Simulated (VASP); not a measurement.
OSZICAR of a VASP run on FeS₂ (space group Pnnm):

OSZICAR:
```
       N       E                     dE             d eps       ncg     rms          rms(c)
DAV:   1     0.259935821469E+03    0.25994E+03   -0.12921E+04  3840   0.110E+03
DAV:   2    -0.373967832930E+01   -0.26368E+03   -0.25891E+03  3880   0.321E+02
DAV:   3    -0.378868916386E+02   -0.34147E+02   -0.33645E+02  5720   0.113E+02
DAV:   4    -0.393414662928E+02   -0.14546E+01   -0.14461E+01  5328   0.250E+01
DAV:   5    -0.393867296253E+02   -0.45263E-01   -0.45208E-01  5536   0.426E+00    0.266E+01
DAV:   6    -0.505047785657E+02   -0.11118E+02   -0.14430E+02  5944   0.136E+02    0.395E+01
DAV:   7    -0.355472726399E+02    0.14958E+02   -0.70182E+01  6216   0.138E+02    0.905E+00
DAV:   8    -0.362126716216E+02   -0.66540E+00   -0.85887E+00  4384   0.165E+01    0.550E+00
DAV:   9    -0.360372961089E+02    0.17538E+00   -0.67515E-01  5840   0.955E+00    0.175E+00
DAV:  10    -0.360298362324E+02    0.74599E-02   -0.18209E-01  6296   0.363E+00    0.630E-01
DAV:  11    -0.360281205239E+02    0.17157E-02   -0.17163E-02  5968   0.135E+00    0.263E-01
DAV:  12    -0.360278627802E+02    0.25774E-03   -0.14900E-03  5448   0.243E-01    0.125E-01
DAV:  13    -0.360278290369E+02    0.33743E-04   -0.21385E-04  5584   0.908E-02    0.478E-02
DAV:  14    -0.360278265902E+02    0.24467E-05   -0.31271E-05  6448   0.437E-02    0.211E-02
DAV:  15    -0.360278290229E+02   -0.24327E-05   -0.30992E-06  3720   0.170E-02    0.871E-03
DAV:  16    -0.360278289466E+02    0.76262E-07   -0.43190E-07  2896   0.708E-03
   1 F= -.36027829E+02 E0= -.36027829E+02  d E =-.151480E-37
```

Problem. Which electronic solver shows in the log?

Solution. It is blocked Davidson (ALGO = Normal, or the opening steps of other solvers). The INCAR had ALGO = Normal.

Problem. How was spin treated?

Solution. Without spin polarisation: there is no mag entry.

Problem. Can the final energy be trusted as converged?

Solution. The run converged. It stopped with EDIFF = 1E-6, NELM = 100 (PBE GGA, plane waves, VASP's PBE PAW potentials (set 64)).

The structure comes from a computed database's FeS2 entry; how it stands against other phases isn't given here. The cell was not relaxed at this level. The run is not spin-polarised, so no magnetic state was tried.
